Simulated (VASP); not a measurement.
OSZICAR of a VASP run on CoPt (L1_0):

**OSZICAR**
```
       N       E                     dE             d eps       ncg     rms          rms(c)
DAV:   1     0.121911389758E+03    0.12191E+03   -0.73281E+03 10776   0.128E+03
DAV:   2    -0.714003493659E+01   -0.12905E+03   -0.12007E+03 11168   0.305E+02
DAV:   3    -0.149385263640E+02   -0.77985E+01   -0.74619E+01 11796   0.893E+01
DAV:   4    -0.150977324431E+02   -0.15921E+00   -0.15868E+00 12252   0.121E+01
DAV:   5    -0.151040435169E+02   -0.63111E-02   -0.63102E-02 13144   0.241E+00    0.174E+01
DAV:   6    -0.169512249919E+02   -0.18472E+01   -0.15383E+01 12064   0.992E+01    0.235E+01
DAV:   7    -0.138025061944E+02    0.31487E+01   -0.13947E+01 13300   0.984E+01    0.870E+00
DAV:   8    -0.137784605995E+02    0.24046E-01   -0.66358E-01 12584   0.118E+01    0.446E+00
DAV:   9    -0.136907220104E+02    0.87739E-01   -0.15525E-01 15992   0.891E+00    0.146E+00
DAV:  10    -0.136880007902E+02    0.27212E-02   -0.60253E-02 14920   0.352E+00    0.568E-01
DAV:  11    -0.136875298903E+02    0.47090E-03   -0.29279E-02 11020   0.240E+00    0.247E-01
DAV:  12    -0.136873865815E+02    0.14331E-03   -0.22524E-02 10764   0.144E+00    0.183E-01
DAV:  13    -0.136877633741E+02   -0.37679E-03   -0.20697E-02 10736   0.132E+00    0.873E-02
DAV:  14    -0.136879111514E+02   -0.14778E-03   -0.24583E-02 10668   0.148E+00    0.933E-02
DAV:  15    -0.136875674936E+02    0.34366E-03   -0.14549E-02 10668   0.125E+00    0.511E-02
DAV:  16    -0.136881826285E+02   -0.61513E-03   -0.24058E-02 10680   0.146E+00    0.863E-02
DAV:  17    -0.136879773659E+02    0.20526E-03   -0.10313E-02 10712   0.892E-01    0.720E-02
DAV:  18    -0.136874863649E+02    0.49100E-03   -0.16617E-02 10692   0.114E+00    0.506E-02
DAV:  19    -0.136872881051E+02    0.19826E-03   -0.96447E-03 10708   0.902E-01    0.340E-02
DAV:  20    -0.136873922728E+02   -0.10417E-03   -0.84536E-03 10656   0.882E-01    0.391E-02
DAV:  21    -0.136872421018E+02    0.15017E-03   -0.86266E-03 10660   0.931E-01    0.258E-02
DAV:  22    -0.136872089455E+02    0.33156E-04   -0.42063E-03 10692   0.650E-01    0.246E-02
DAV:  23    -0.136870404067E+02    0.16854E-03   -0.16232E-03 10688   0.402E-01    0.153E-02
DAV:  24    -0.136870412602E+02   -0.85353E-06   -0.13655E-03 10680   0.402E-01    0.110E-02
DAV:  25    -0.136870297699E+02    0.11490E-04   -0.82775E-04 10672   0.291E-01    0.102E-02
DAV:  26    -0.136870592139E+02   -0.29444E-04   -0.14009E-03 10680   0.376E-01    0.142E-02
DAV:  27    -0.136870221973E+02    0.37017E-04   -0.97685E-04 10676   0.303E-01    0.112E-02
DAV:  28    -0.136870578262E+02   -0.35629E-04   -0.10405E-03 10656   0.342E-01    0.137E-02
DAV:  29    -0.136870268334E+02    0.30993E-04   -0.13195E-03 10644   0.358E-01    0.115E-02
DAV:  30    -0.136870071635E+02    0.19670E-04   -0.68941E-04 10644   0.258E-01    0.720E-03
DAV:  31    -0.136869965327E+02    0.10631E-04   -0.22954E-04 10660   0.156E-01    0.452E-03
DAV:  32    -0.136869950079E+02    0.15248E-05   -0.12583E-04 10668   0.123E-01    0.332E-03
DAV:  33    -0.136869956140E+02   -0.60613E-06   -0.90631E-05 10676   0.104E-01    0.386E-03
DAV:  34    -0.136869935193E+02    0.20948E-05   -0.84644E-05 10668   0.990E-02    0.325E-03
DAV:  35    -0.136869921314E+02    0.13879E-05   -0.37795E-05 10680   0.664E-02    0.231E-03
DAV:  36    -0.136869915317E+02    0.59970E-06   -0.13499E-05 10740   0.417E-02    0.200E-03
DAV:  37    -0.136869912429E+02    0.28874E-06   -0.12822E-05 10676   0.423E-02    0.175E-03
DAV:  38    -0.136869906176E+02    0.62530E-06   -0.57678E-06 10712   0.259E-02
   1 F= -.13686991E+02 E0= -.13685539E+02  d E =-.290232E-02  mag=     0.0000    -0.0000     2.2309
       N       E                     dE             ncg
```

Question: Which electronic solver shows in the log?

Answer: It is blocked Davidson (ALGO = Normal, or the opening steps of other solvers). The INCAR had ALGO = Normal.

Question: How was spin treated?

Answer: With non-collinear spinors: mag has three components.

Question: Can the final energy be trusted as converged?

Answer: The calculation finished and met its thresholds. It stopped with EDIFF = 1E-6, NELM = 100 (PBE GGA with spin-orbit coupling, plane waves, VASP's PBE PAW potentials (set 64)).

The compound is CoPt in the L1_0 structure. It was relaxed first.
